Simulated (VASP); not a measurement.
Method: PBE GGA with D3 dispersion (Becke-Johnson damping), VASP's PBE PAW potentials (set 64) (plane waves; VASP).

VASP ran on this input.

KPOINTS:
```
k-points along high-symmetry lines
10
Line-mode
Reciprocal
  0.000000   0.000000   0.000000 ! GAMMA
  0.000000   0.500000   0.000000 ! M

  0.000000   0.500000   0.000000 ! M
 -0.333333   0.666667   0.000000 ! K

 -0.333333   0.666667   0.000000 ! K
  0.000000   0.000000   0.000000 ! GAMMA

  0.000000   0.000000   0.000000 ! GAMMA
  0.000000   0.000000   0.500000 ! A

  0.000000   0.000000   0.500000 ! A
  0.000000   0.500000   0.500000 ! L

  0.000000   0.500000   0.500000 ! L
 -0.333333   0.666667   0.500000 ! H

 -0.333333   0.666667   0.500000 ! H
  0.000000   0.000000   0.500000 ! A

  0.000000   0.500000   0.500000 ! L
  0.000000   0.500000   0.000000 ! M

 -0.333333   0.666667   0.500000 ! H
 -0.333333   0.666667   0.000000 ! K
```

**POSCAR**
```
Gd
1
    1.7845012070    -3.0908465520    -0.0000000000
    1.7845012070     3.0908465520    -0.0000000000
   -0.0000000000     0.0000000000     5.6269090869
Gd
2
Direct
  0.3333330000   0.6666670000   0.2500000000
  0.6666670000   0.3333330000   0.7500000000
```

### INCAR
```
SYSTEM = Gd
PREC = Accurate; ENCUT = 520; LREAL = .FALSE.
LASPH = .TRUE.; ICHARG = 11
EDIFF = 1E-7; NELM = 100; ALGO = Normal
LMAXMIX = 6
ISMEAR = 0; SIGMA = 0.05
GGA = PE; IVDW = 12
LWAVE = .FALSE.; LCHARG = .FALSE.; LORBIT = 11
```

POTCAR, in this order: Gd_3 (PBE.64 set). Program: vasp_std. Read from the step before: CHGCAR.

The run wrote:

OSZICAR:
```
       N       E                     dE             d eps       ncg     rms          rms(c)
DAV:   1     0.395811052743E+02    0.39581E+02   -0.89603E+03  2348   0.123E+03
DAV:   2    -0.775373749180E+01   -0.47335E+02   -0.45914E+02  2580   0.240E+02
DAV:   3    -0.947272422275E+01   -0.17190E+01   -0.16248E+01  3096   0.279E+01
DAV:   4    -0.950331245160E+01   -0.30588E-01   -0.30459E-01  2839   0.381E+00
DAV:   5    -0.950425046932E+01   -0.93802E-03   -0.93784E-03  3457   0.493E-01
DAV:   6    -0.950426329563E+01   -0.12826E-04   -0.12825E-04  3039   0.465E-02
DAV:   7    -0.950426363351E+01   -0.33788E-06   -0.33803E-06  3417   0.592E-03
DAV:   8    -0.950426363879E+01   -0.52755E-08   -0.52184E-08  2215   0.633E-04
   1 F= -.10451824E+02 E0= -.10450070E+02  d E =-.350887E-02
```

### OUTCAR
```
 val. band max:        3.5864063127   @ k =  -0.1111   0.5556   0.5000

 cond. band min:       3.5900027226   @ k =   0.0000   0.3333   0.5000



 k-point     1 :       0.0000    0.0000    0.0000
  band No.  band energies     occupation
      1     -18.7259      2.00000
      2     -17.9457      2.00000
      3     -17.9457      2.00000
      4     -17.8048      2.00000
      5     -17.8048      2.00000
      6     -17.7564      2.00000
      7      -1.2624      2.00000
      8       1.3641      2.00000
      9       5.2689      0.00000
     10       5.2689      0.00000
     11       5.2728      0.00000
     12       5.5846      0.00000
     13       6.0023      0.00000

 k-point     2 :       0.0000    0.0556    0.0000
  band No.  band energies     occupation
      1     -18.7170      2.00000
      2     -17.9652      2.00000
      3     -17.9523      2.00000
      4     -17.8255      2.00000
      5     -17.8072      2.00000
      6     -17.7605      2.00000
      7      -1.1820      2.00000
      8       1.4414      2.00000
      9       5.0344      0.00000
     10       5.1410      0.00000
     11       5.3448      0.00000
     12       5.7649      0.00000
     13       5.9142      0.00000

 k-point     3 :       0.0000    0.1111    0.0000
  band No.  band energies     occupation
      1     -18.6908      2.00000
      2     -18.0210      2.00000
      3     -17.9707      2.00000
      4     -17.8841      2.00000
      5     -17.8143      2.00000
      6     -17.7728      2.00000
      7      -0.9474      2.00000
      8       1.6610      2.00000
      9       4.6476      0.00000
     10       4.7844      0.00000
     11       5.5706      0.00000
     12       5.6650      0.00000
     13       6.0547      0.00000

 k-point     4 :       0.0000    0.1667    0.0000
  band No.  band energies     occupation
      1     -18.6489      2.00000
      2     -18.1066      2.00000
      3     -17.9981      2.00000
      4     -17.9712      2.00000
...
```

The 4f electrons are frozen in the core of the lanthanide potential, so the 4f levels and their magnetism are missing. The run is also not spin-polarised, though real Gd is ferromagnetic at low temperature, so the exchange splitting of the 5d and 6s bands is missing too. Gd is a metal: bands cross the Fermi level, and the tiny distance between the printed "val. band max" and "cond. band min" only reflects the spacing of the k-points, not a gap. The density is held fixed in this step, so its total energy and stress have no physical meaning.

The crystal is elemental Gd in the hcp structure. It was relaxed first, which changed the volume by -6 %.
